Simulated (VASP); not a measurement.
# NaNb2Tl (R-3m) in VASP: single point with r2SCAN

Aim: the single point of NaNb2Tl with r2SCAN.

All numbers are computed with VASP 6.6.1; they aren't measurements. Logs are shortened: lines on timing, memory, paths and dates and some standing lists are left out, and cuts for length are marked.

## 1. The crystal as given

Symmetry: R-3m, No. 166, trigonal system. The conventional cell has a = 3.659 Å, b = 3.659 Å, c = 18.024 Å, α = 90.00°, β = 90.00°, γ = 120.00°. Around Nb (site symmetry 3m) lie 3 Na at 2.59 Å and 3 Tl at 2.59 Å. Na (site symmetry -3m) has 6 Nb at 2.59 Å as nearest neighbours. Tl (site symmetry -3m) has 6 Nb at 2.59 Å as nearest neighbours.

The cell was built by a generator and needn't be a form met in nature.

## 2. Single point, r2SCAN

Contents of POSCAR:

```
NaNb2Tl
1.0
    1.8297390700      3.1691955400      0.0000000000
   -1.8297390700      3.1691955400      0.0000000000
    0.0000000000     -2.1127970300      6.0080996800
Nb Na Tl
2 1 1
Direct
    0.2500000000      0.2500000000      0.7500000000
    0.7500000000      0.7500000000      0.2500000000
    0.5000000000      0.5000000000      0.5000000000
    0.0000000000      0.0000000000      0.0000000000
```

Contents of INCAR.step1:

```
PREC = Accurate
ENCUT = 520
ISMEAR = -1
SIGMA = 0.0444
LREAL = F
LASPH = T
NELM = 100
NBANDS = 31
GGA = PE
ALGO = Normal
EDIFF = 1E-4
LWAVE = T
LCHARG = F
```

Contents of INCAR.step2:

```
PREC = Accurate
ENCUT = 520
EDIFF = 1E-6
ISMEAR = -1
SIGMA = 0.0444
LREAL = F
LASPH = T
NELM = 100
ALGO = Normal
ISIF = 2
LWAVE = F
LCHARG = F
METAGGA = R2SCAN
LMIXTAU = T
NBANDS = 31
ISTART = 1
```

Contents of KPOINTS:

```
Automatic mesh
0
Gamma
  10 10 10
```

Potentials or basis: VASP PAW PBE potentials, release 64 (Nb_sv, Na_pv, Tl_d).

Command:

```
$ cat potpaw_PBE.64/Nb_sv/POTCAR potpaw_PBE.64/Na_pv/POTCAR potpaw_PBE.64/Tl_d/POTCAR > POTCAR
$ cp INCAR.step1 INCAR
$ mpirun -np 1 vasp_std > vasp.out
$ cp INCAR.step2 INCAR
$ mpirun -np 1 vasp_std > vasp.out
```

OUTCAR:

```text
PREC = Accurate
   ENCUT = 520
   EDIFF = 1E-6
   ISMEAR = -1
   LREAL = F
   LASPH = T
   NELM = 100
   ISIF = 2
   METAGGA = R2SCAN
   ISTART = 1

 ion  position               nearest neighbor table
   1  0.250  0.250  0.750-   3 2.59   4 2.59   4 2.59   4 2.59   3 2.59   3 2.59
   2  0.750  0.750  0.250-   3 2.59   4 2.59   3 2.59   3 2.59   4 2.59   4 2.59
   3  0.500  0.500  0.500-   1 2.59   2 2.59   1 2.59   1 2.59   2 2.59   2 2.59
   4  0.000  0.000  0.000-   1 2.59   2 2.59   2 2.59   2 2.59   1 2.59   1 2.59

  LATTYP: Found a trigonal (rhomboedric) cell.
 ALAT       =     6.3687663359
 COS(alpha) =     0.8349187730

  Lattice vectors:

 A1 = (   1.8297390700,   1.0563985100,   6.0080996800)
 A2 = (  -1.8297390700,   1.0563985100,   6.0080996800)
 A3 = (   0.0000000000,  -2.1127970300,   6.0080996800)

Analysis of symmetry for initial positions (statically):
=====================================================================
 Subroutine PRICEL returns:
 Original cell was already a primitive cell.

 Routine SETGRP: Setting up the symmetry group for a
 trigonal (rhombohedral) supercell.

 Subroutine GETGRP returns: Found 12 space group operations
 (whereof 12 operations were pure point group operations)
 out of a pool of 12 trial point group operations.

The static configuration has the point symmetry D_3d.

Analysis of symmetry for dynamics (positions and initial velocities):
=====================================================================
 Subroutine PRICEL returns:
 Original cell was already a primitive cell.

 Routine SETGRP: Setting up the symmetry group for a
 trigonal (rhombohedral) supercell.

 Subroutine GETGRP returns: Found 12 space group operations
 (whereof 12 operations were pure point group operations)
 out of a pool of 12 trial point group operations.

The dynamic configuration has the point symmetry D_3d.

 Subroutine INISYM returns: Found 12 space group operations
 (whereof 12 operations are pure point group operations),
 and found     1 'primitive' translations

----------------------------------------------------------------------------------------

                                     Primitive cell

  volume of cell :      69.6795

  direct lattice vectors                    reciprocal lattice vectors
[... 76 lines left out ...]
   dimension x,y,z NGX =    28 NGY =   28 NGZ =   48
   dimension x,y,z NGXF=    56 NGYF=   56 NGZF=   96
   ions per type =               2   1   1
   NGX,Y,Z   is equivalent  to a cutoff of  12.72, 12.72, 12.53 a.u.
   NGXF,Y,Z  is equivalent  to a cutoff of  25.44, 25.44, 25.06 a.u.
 SYSTEM =  unknown system
   PREC   = accura    normal or accurate (medium, high low for compatibility)
   ISTART =      1    job   : 0-new  1-cont  2-samecut
   ICHARG =      0    charge: 1-file 2-atom 10-const
   ISPIN  =      1    spin polarized calculation?
   LNONCOLLINEAR =      F non collinear calculations
   LSORBIT =      F    spin-orbit coupling
   LASPH  =      T    aspherical Exc in radial PAW
   ENCUT  =  520.0 eV  38.22 Ry    6.18 a.u.   6.80  6.80 11.84*2*pi/ulx,y,z
   NELM   =    100;   NELMIN=  2; NELMDL=  0     # of ELM steps
   EDIFF  = 0.1E-05   stopping-criterion for ELM
   LREAL  =      F    real-space projection
[... 7 lines left out ...]
   TEBEG  =    0.0;   TEEND  =   0.0 temperature during run
   PSTRESS=    0.0 pullay stress
   NELECT =      46.0000    total number of electrons
   NUPDOWN=      -1.0000    fix difference up-down
   EMIN   =  10.00;   EMAX   =-10.00  energy-range for DOS
   EFERMI =   0.00;   METHOD = LEGACY
   ISMEAR =    -1;   SIGMA  =   0.04  broadening in eV -4-tet -1-fermi 0-gaus
   EFERMI_NEDOS =   21; number of points for ismear=-14 and -15
   IALGO  =     38    algorithm
   IMIX   =      4    mixing-type and parameters
     AMIX     =   0.40;   BMIX     =  1.00
     AMIX_MAG =   1.60;   BMIX_MAG =  1.00
  volume/ion in A,a.u.               =      17.42       117.56
  Fermi-wavevector in a.u.,A,eV,Ry     =   1.425473  2.693753 27.646675  2.031973
  Thomas-Fermi vector in A             =   2.545853
   LORBIT       =      0    0 simple, 1 ext, 2 COOP (PROOUT), +10 PAW based schemes
   METAGGA = R2SCAN    functional components
   LHFCALC =     F    Hartree Fock is set to
   AEXX    =    0.0000 exact exchange contribution
   IVDW    =     0    specifies the selected vdW correction
   LEPSILON=     F    determine dielectric tensor
   LRPA    =     F    only Hartree local field effects (RPA)
 non-spin polarized calculation
  energy-cutoff  :      520.00
  volume of cell :       69.68
 maximum number of plane-waves:      1895
   NGX = 13   NGY = 13   NGZ = 23

 number of electron      45.9999998 magnetization

 Free energy of the ion-electron system (eV)
  ---------------------------------------------------
  ext. energy  EPLUGINS =         0.00000000
  ---------------------------------------------------
  free energy    TOTEN  =       -98.68889535 eV

  energy without entropy =      -98.67511326  energy(sigma->0) =      -98.68200431

 E-fermi :   9.7976     XC(G=0): -12.8308

 val. band max:        9.7928639277   @ k =  -0.1000   0.1000   0.0000
 cond. band min:       9.8019322617   @ k =  -0.3000   0.3000   0.1000
 fundamental gap:      0.0090683340
 Fermi energy:         9.7975510535

 k-point     1 :       0.0000    0.0000    0.0000
  band No.  band energies     occupation
      1     -47.0513      2.00000
      2     -47.0342      2.00000
      3     -22.5933      2.00000
      4     -22.4757      2.00000
      5     -22.4756      2.00000
      6     -22.4303      2.00000
[... 805 lines left out ...]
     30      14.8042      0.00000
     31      15.1733      0.00000

 [... further k-points ...]
[... 5 lines left out ...]
  --------------------------------------------------------------------------------------
  -------------------------------------------------------------------------------------
  Total       14.8305832     14.8305317     15.1906539      0.0000000     -0.0000000      0.0000000
  in kB      341.0071522    341.0059699    349.2864426      0.0000000     -0.0000002      0.0000000
  external PRESSURE =     343.7665216 kB  Pullay stress =       0.0000000 kB

 VOLUME and BASIS-vectors are now :
 -----------------------------------------------------------------------------
  energy-cutoff  :      520.00
  volume of cell :       69.68
      direct lattice vectors                 reciprocal lattice vectors
     1.829739070  3.169195540  0.000000000     0.273263007  0.157768744  0.055480660
    -1.829739070  3.169195540  0.000000000    -0.273263007  0.157768744  0.055480660
     0.000000000 -2.112797030  6.008099680     0.000000000  0.000000000  0.166441979

 POSITION                                       TOTAL-FORCE (eV/Angst)
 -----------------------------------------------------------------------------------
      0.00000     -0.00000      4.50607         0.000000      0.000000     -1.343263
      0.00000      4.22559      1.50202         0.000000     -0.000000      1.343263
      0.00000      2.11280      3.00405        -0.000000      0.000000      0.000000
      0.00000      0.00000      0.00000         0.000000      0.000000      0.000000
 -----------------------------------------------------------------------------------
    total drift:                                0.000000      0.000000     -0.000000

  FREE ENERGIE OF THE ION-ELECTRON SYSTEM (eV)
  ---------------------------------------------------
  free  energy   TOTEN  =       -98.6888953544 eV

  energy  without entropy=      -98.6751132609  energy(sigma->0) =      -98.68200431
```

OSZICAR.step1:

```text
N       E                     dE             d eps       ncg     rms          rms(c)
DAV:   1     0.549976779055E+03    0.54998E+03   -0.24676E+04  7208   0.169E+03
DAV:   2     0.298554797411E+02   -0.52012E+03   -0.50499E+03  7368   0.591E+02
DAV:   3    -0.139709593933E+02   -0.43826E+02   -0.41731E+02 11604   0.147E+02
DAV:   4    -0.169810970882E+02   -0.30101E+01   -0.29457E+01 11377   0.308E+01
DAV:   5    -0.171121819479E+02   -0.13108E+00   -0.13090E+00 10887   0.584E+00    0.146E+01
DAV:   6    -0.160962306410E+02    0.10160E+01   -0.25522E+00  9696   0.109E+01    0.733E+00
DAV:   7    -0.160049183333E+02    0.91312E-01   -0.51752E-01 11294   0.435E+00    0.314E+00
DAV:   8    -0.159989658582E+02    0.59525E-02   -0.43862E-02  9893   0.187E+00    0.255E-01
DAV:   9    -0.159981436234E+02    0.82223E-03   -0.68476E-03  9964   0.704E-01    0.135E-01
DAV:  10    -0.159981406084E+02    0.30151E-05   -0.26411E-04  7550   0.143E-01
   1 F= -.15998141E+02 E0= -.15989526E+02  d E =-.172287E-01
```

It took 6.4 min on 1 thread of Intel Xeon 6975P-C (Granite Rapids), shared host; peak memory 0.36 GiB.

What came out:

```
Free energy            : -98.6889 eV
Pressure               : 34.4 GPa
Largest force          : 1.343 eV/Å
Band gap on the k mesh : none (metal or under the smearing width)
```

Forces in eV/Å, atoms in the order of the input:
```
Nb   0.000  0.000 -1.343
Nb   0.000  0.000  1.343
Na   0.000  0.000  0.000
Tl   0.000  0.000  0.000
```

Caveat: the pressure on the cell as given is tens of GPa; the PAW data sets were made with another functional, which shifts forces and pressure a little.
